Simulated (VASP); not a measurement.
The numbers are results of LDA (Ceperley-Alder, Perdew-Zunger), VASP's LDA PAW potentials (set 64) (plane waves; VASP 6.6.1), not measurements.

The input files of a VASP run:

**INCAR**
```
SYSTEM = TlBr
PREC = Accurate; ENCUT = 520; LREAL = .False.
LASPH = .True.
EDIFF = 1E-7; NELM = 100; ALGO = Normal
LMAXMIX = 4
ISMEAR = 0; SIGMA = 0.05
ISIF = 2
LWAVE = .False.; LCHARG = .False.
```

KPOINTS:
```
Automatic mesh
0
Gamma
7 7 7
0 0 0
```

POSCAR:
```
TlBr
1.0
  3.8801769380   0.0000000000   0.0000000000
  0.0000000000   3.8801769380   0.0000000000
  0.0000000000   0.0000000000   3.8801769380
Tl Br
1 1
Cart
  0.0000000000   0.0000000000   0.0000000000
  1.9400884690   1.9400884690   1.9400884690
```

POTCAR, in this order: Tl_d Br (LDA.64 set). Program: vasp_std.

Output

### OSZICAR
```
       N       E                     dE             d eps       ncg     rms          rms(c)
DAV:   1     0.981276932877E+02    0.98128E+02   -0.10130E+04   568   0.125E+03
DAV:   2    -0.311167577904E+01   -0.10124E+03   -0.97312E+02   686   0.251E+02
DAV:   3    -0.673568597715E+01   -0.36240E+01   -0.36184E+01   638   0.432E+01
DAV:   4    -0.675482637334E+01   -0.19140E-01   -0.19140E-01   662   0.383E+00
DAV:   5    -0.675501408418E+01   -0.18771E-03   -0.18771E-03   650   0.369E-01    0.332E+00
DAV:   6    -0.657390010094E+01    0.18111E+00   -0.32781E-01   626   0.343E+00    0.206E+00
DAV:   7    -0.655439407006E+01    0.19506E-01   -0.94357E-02   596   0.161E+00    0.993E-01
DAV:   8    -0.655256690876E+01    0.18272E-02   -0.12743E-02   590   0.813E-01    0.140E-01
DAV:   9    -0.655230275685E+01    0.26415E-03   -0.11057E-03   656   0.221E-01    0.490E-02
DAV:  10    -0.655232940639E+01   -0.26650E-04   -0.14458E-04   578   0.734E-02    0.168E-02
DAV:  11    -0.655232275964E+01    0.66467E-05   -0.29305E-05   626   0.386E-02    0.603E-03
DAV:  12    -0.655232298133E+01   -0.22168E-06   -0.16927E-06   596   0.938E-03    0.219E-03
DAV:  13    -0.655232297285E+01    0.84774E-08   -0.54583E-08   370   0.192E-03
   1 F= -.65523230E+01 E0= -.65523230E+01  d E =-.694104E-11
```

### OUTCAR
```
------------------------ aborting loop because EDIFF is reached ----------------------------------------
  FORCE on cell =-STRESS in cart. coord.  units (eV):
  Direction    XX          YY          ZZ          XY          YZ          ZX
  --------------------------------------------------------------------------------------
  Total       -0.3462718     -0.3462718     -0.3462718      0.0000000     -0.0000000      0.0000000
  in kB       -9.4967079     -9.4967079     -9.4967079      0.0000000     -0.0000000      0.0000000
  external PRESSURE =      -9.4967079 kB  Pullay stress =       0.0000000 kB
  volume of cell :       58.42
      direct lattice vectors                 reciprocal lattice vectors
     3.880176938  0.000000000  0.000000000     0.257720206  0.000000000  0.000000000
     0.000000000  3.880176938  0.000000000     0.000000000  0.257720206  0.000000000
     0.000000000  0.000000000  3.880176938     0.000000000  0.000000000  0.257720206
  FREE ENERGIE OF THE ION-ELECTRON SYSTEM (eV)
  ---------------------------------------------------
  free  energy   TOTEN  =        -6.5523229728 eV

  energy  without entropy=       -6.5523229728  energy(sigma->0) =       -6.55232297
```
(Selected blocks of OUTCAR.)

The compound is TlBr in the CsCl type structure. This cell is one point of a volume scan, at 1.03 of the reference volume.
